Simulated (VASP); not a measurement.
All values below come from PBE GGA, VASP's PBE PAW potentials (set 64) (plane waves; VASP).

VASP input:

KPOINTS:
```
Automatic mesh
0
Gamma
2 2 2
0.5 0.5 0.5
```

### INCAR
```
# general
SYSTEM =GdScO3
PREC   =Accurate
ENCUT  =320
LREAL  =Auto
LASPH  =T

# electronic loop
EDIFF  =1E-6
NELM   =100
ALGO   =Normal
LMAXMIX=6

# smearing
ISMEAR =0
SIGMA  =0.02

# functional
GGA    =PE

# spin
ISPIN  =2

# ions
ISIF   =2

# output
LWAVE  =F
LCHARG =F
LORBIT =11
```

POSCAR:
```
GdScO3
1
    5.8143480000     0.0000000000     0.0000000000
    0.0000000000     8.0421860000     0.0000000000
    0.0000000000     0.0000000000     5.5451830000
Gd Sc O
4 4 12
Direct
  0.0603400000   0.7500000000   0.9811400000
  0.9396600000   0.2500000000   0.0188600000
  0.4396600000   0.2500000000   0.4811400000
  0.5603400000   0.7500000000   0.5188600000
  0.5000000000   0.5000000000   0.0000000000
  0.0000000000   0.5000000000   0.5000000000
  0.0000000000   0.0000000000   0.5000000000
  0.5000000000   0.0000000000   0.0000000000
  0.3038500000   0.5650200000   0.6935700000
  0.6961500000   0.4349800000   0.3064300000
  0.1961500000   0.4349800000   0.1935700000
  0.8038500000   0.5650200000   0.8064300000
  0.8038500000   0.9349800000   0.8064300000
  0.1961500000   0.0650200000   0.1935700000
  0.6961500000   0.0650200000   0.3064300000
  0.3038500000   0.9349800000   0.6935700000
  0.5516600000   0.2500000000   0.8762900000
  0.4483400000   0.7500000000   0.1237100000
  0.9483400000   0.7500000000   0.3762900000
  0.0516600000   0.2500000000   0.6237100000
```

POTCAR, in this order: Gd Sc_sv O (PBE.64 set). Program: vasp_std. The INCAR's line for the spin-polarised start is left out here.

What VASP printed:

### OUTCAR
```
 ion  position               nearest neighbor table
   1  0.060  0.750  0.981-  19 2.29  13 2.32  12 2.32  18 2.39   9 2.60  16 2.60   5 3.25   8 3.25
                             7 3.36   6 3.36
   2  0.940  0.250  0.019-  20 2.29  14 2.32  11 2.32  17 2.39  10 2.60  15 2.60   5 3.25   8 3.25
                             7 3.36   6 3.36
   3  0.440  0.250  0.481-  17 2.29  15 2.32  10 2.32  20 2.39  14 2.60  11 2.60   6 3.25   7 3.25
                             5 3.36   8 3.36
   4  0.560  0.750  0.519-  18 2.29  16 2.32   9 2.32  19 2.39  13 2.60  12 2.60   6 3.25   7 3.25
                             5 3.36   8 3.36
   5  0.500  0.500  0.000-   9 2.11  10 2.11  11 2.13  12 2.13  17 2.15  18 2.15   1 3.25   2 3.25
                             3 3.36   4 3.36
   6  0.000  0.500  0.500-  11 2.11  12 2.11   9 2.13  10 2.13  19 2.15  20 2.15   3 3.25   4 3.25
                             1 3.36   2 3.36
   7  0.000  0.000  0.500-  13 2.11  14 2.11  15 2.13  16 2.13  19 2.15  20 2.15   3 3.25   4 3.25
                             1 3.36   2 3.36
   8  0.500  0.000  0.000-  15 2.11  16 2.11  13 2.13  14 2.13  17 2.15  18 2.15   1 3.25   2 3.25
                             3 3.36   4 3.36
   9  0.304  0.565  0.694-   5 2.11   6 2.13   4 2.32   1 2.60
  10  0.696  0.435  0.306-   5 2.11   6 2.13   3 2.32   2 2.60
  11  0.196  0.435  0.194-   6 2.11   5 2.13   2 2.32   3 2.60
  12  0.804  0.565  0.806-   6 2.11   5 2.13   1 2.32   4 2.60
  13  0.804  0.935  0.806-   7 2.11   8 2.13   1 2.32   4 2.60
  14  0.196  0.065  0.194-   7 2.11   8 2.13   2 2.32   3 2.60
  15  0.696  0.065  0.306-   8 2.11   7 2.13   3 2.32   2 2.60
  16  0.304  0.935  0.694-   8 2.11   7 2.13   4 2.32   1 2.60
  17  0.552  0.250  0.876-   5 2.15   8 2.15   3 2.29   2 2.39
  18  0.448  0.750  0.124-   5 2.15   8 2.15   4 2.29   1 2.39
  19  0.948  0.750  0.376-   6 2.15   7 2.15   1 2.29   4 2.39
  20  0.052  0.250  0.624-   6 2.15   7 2.15   2 2.29   3 2.39
  LATTYP: Found a simple orthorhombic cell.
 ALAT       =     5.5451830000
 B/A-ratio  =     1.0485403277
 C/A-ratio  =     1.4503012795
 Subroutine PRICEL returns:
 Original cell was already a primitive cell.
 Subroutine GETGRP returns: Found  8 space group operations
The static configuration has the point symmetry S_2 .
 The point group associated with its full space group is D_2h.
The dynamic configuration has the point symmetry S_2 .
The overall configuration has the point symmetry S_2 .
...
```

### OSZICAR
```
       N       E                     dE             d eps       ncg     rms          rms(c)
DAV:   1     0.291130214616E+04    0.29113E+04   -0.45866E+04   796   0.299E+03
DAV:   2     0.873830404004E+03   -0.20375E+04   -0.18272E+04   592   0.896E+02
DAV:   3     0.642456863314E+02   -0.80958E+03   -0.66301E+03   696   0.338E+02
DAV:   4    -0.187474979382E+03   -0.25172E+03   -0.22358E+03   788   0.168E+02
DAV:   5    -0.218605608507E+03   -0.31131E+02   -0.30806E+02   848   0.664E+01    0.316E+02
DAV:   6    -0.204838329810E+03    0.13767E+02   -0.17505E+02   864   0.853E+01    0.386E+02
DAV:   7    -0.204993583725E+03   -0.15525E+00   -0.55642E+01   912   0.328E+01    0.208E+02
DAV:   8    -0.203346675191E+03    0.16469E+01   -0.69187E+00   976   0.126E+01    0.617E+01
DAV:   9    -0.202310196530E+03    0.10365E+01   -0.28531E+00   824   0.225E+01    0.341E+01
DAV:  10    -0.202357857882E+03   -0.47661E-01   -0.23758E+00   864   0.116E+01    0.380E+01
DAV:  11    -0.202321965808E+03    0.35892E-01   -0.54835E-01   856   0.577E+00    0.836E+00
DAV:  12    -0.202313250206E+03    0.87156E-02   -0.87876E-02   896   0.407E+00    0.280E+00
DAV:  13    -0.202314478554E+03   -0.12283E-02   -0.48085E-02   888   0.110E+00    0.381E+00
DAV:  14    -0.202317902219E+03   -0.34237E-02   -0.32278E-02   928   0.733E-01    0.398E+00
DAV:  15    -0.202318876363E+03   -0.97414E-03   -0.18692E-03   856   0.593E-01    0.150E+00
DAV:  16    -0.202319789542E+03   -0.91318E-03   -0.16368E-03   856   0.429E-01    0.103E+00
DAV:  17    -0.202320038556E+03   -0.24901E-03   -0.62488E-04   888   0.192E-01    0.109E+00
DAV:  18    -0.202320095815E+03   -0.57260E-04   -0.65645E-04   912   0.101E-01    0.585E-01
DAV:  19    -0.202320102048E+03   -0.62328E-05   -0.63109E-05   784   0.257E-02    0.565E-01
DAV:  20    -0.202320103459E+03   -0.14113E-05   -0.21347E-06   424   0.112E-02    0.521E-01
DAV:  21    -0.202320107354E+03   -0.38947E-05   -0.95374E-06   616   0.295E-02    0.379E-01
DAV:  22    -0.202320107394E+03   -0.39636E-07   -0.58839E-06   600   0.196E-02
   1 F= -.20232011E+03 E0= -.20232011E+03  d E =-.230487E-16  mag=    28.0000
```

File OUTCAR:
```
------------------------ aborting loop because EDIFF is reached ----------------------------------------
  FORCE on cell =-STRESS in cart. coord.  units (eV):
  Direction    XX          YY          ZZ          XY          YZ          ZX
  --------------------------------------------------------------------------------------
  Total      -44.2685354    -43.0397489    -44.2674823      0.0000000      0.0000000     -0.0000000
  in kB     -273.5361424   -265.9434470   -273.5296356      0.0000000      0.0000000     -0.0000000
  external PRESSURE =    -271.0030750 kB  Pullay stress =       0.0000000 kB
  volume of cell :      259.29
      direct lattice vectors                 reciprocal lattice vectors
     5.814348000  0.000000000  0.000000000     0.171988330  0.000000000  0.000000000
     0.000000000  8.042186000  0.000000000     0.000000000  0.124344301  0.000000000
     0.000000000  0.000000000  5.545183000     0.000000000  0.000000000  0.180336699
  FREE ENERGIE OF THE ION-ELECTRON SYSTEM (eV)
  ---------------------------------------------------
  free  energy   TOTEN  =      -202.3201073937 eV

  energy  without entropy=     -202.3201073937  energy(sigma->0) =     -202.32010739

 total charge

# of ion       s       p       d       f       tot
--------------------------------------------------
    1        2.022   5.629   0.427   7.040  15.119
    2        2.022   5.629   0.427   7.040  15.119
    3        2.022   5.629   0.427   7.040  15.119
    4        2.022   5.629   0.427   7.040  15.119
    5        2.212   6.260   1.028   0.000   9.500
    6        2.212   6.260   1.028   0.000   9.500
    7        2.212   6.260   1.028   0.000   9.500
    8        2.212   6.260   1.028   0.000   9.500
    9        1.638   3.532   0.000   0.000   5.170
   10        1.638   3.532   0.000   0.000   5.170
   11        1.638   3.532   0.000   0.000   5.170
   12        1.638   3.532   0.000   0.000   5.170
   13        1.638   3.532   0.000   0.000   5.170
   14        1.638   3.532   0.000   0.000   5.170
   15        1.638   3.532   0.000   0.000   5.170
   16        1.638   3.532   0.000   0.000   5.170
   17        1.640   3.544   0.000   0.000   5.183
   18        1.640   3.544   0.000   0.000   5.183
   19        1.640   3.544   0.000   0.000   5.183
   20        1.640   3.544   0.000   0.000   5.183
--------------------------------------------------
tot         36.602  89.989   5.822  28.161 160.574

 magnetization (x)

# of ion       s       p       d       f       tot
--------------------------------------------------
    1       -0.007  -0.077   0.040   6.832   6.788
    2       -0.007  -0.077   0.040   6.832   6.788
    3       -0.007  -0.077   0.040   6.832   6.788
    4       -0.007  -0.077   0.040   6.832   6.788
    5        0.000   0.000   0.003   0.000   0.003
    6        0.000   0.000   0.003   0.000   0.003
    7        0.000   0.000   0.003   0.000   0.003
    8        0.000   0.000   0.003   0.000   0.003
    9       -0.000   0.001   0.000   0.000   0.001
   10       -0.000   0.001   0.000   0.000   0.001
   11       -0.000   0.001   0.000   0.000   0.001
   12       -0.000   0.001   0.000   0.000   0.001
   13       -0.000   0.001   0.000   0.000   0.001
   14       -0.000   0.001   0.000   0.000   0.001
   15       -0.000   0.001   0.000   0.000   0.001
   16       -0.000   0.001   0.000   0.000   0.001
   17       -0.001   0.004   0.000   0.000   0.003
   18       -0.001   0.004   0.000   0.000   0.003
   19       -0.001   0.004   0.000   0.000   0.003
   20       -0.001   0.004   0.000   0.000   0.003
--------------------------------------------------
tot         -0.032  -0.284   0.172  27.327  27.182
```
(Selected blocks of OUTCAR.)

At this cut-off the stress carries a Pulay error, which pulls relaxed volumes low. The run has a spin-polarised start. Other spin orders were not tried in this run.

The structure comes from a computed database's GdScO3 entry; how it stands against other phases isn't given here. The cell was not relaxed at this level. The k-mesh is coarse (spacing up to 0.57 per Å, 2π included), so the numbers may not be converged in it. The run is one of a series of settings (ENCUT = 320, KPOINTS 2×2×2 Γ-centred mesh shifted by (0.5, 0.5, 0.5) against the base run), some of them coarse on purpose.
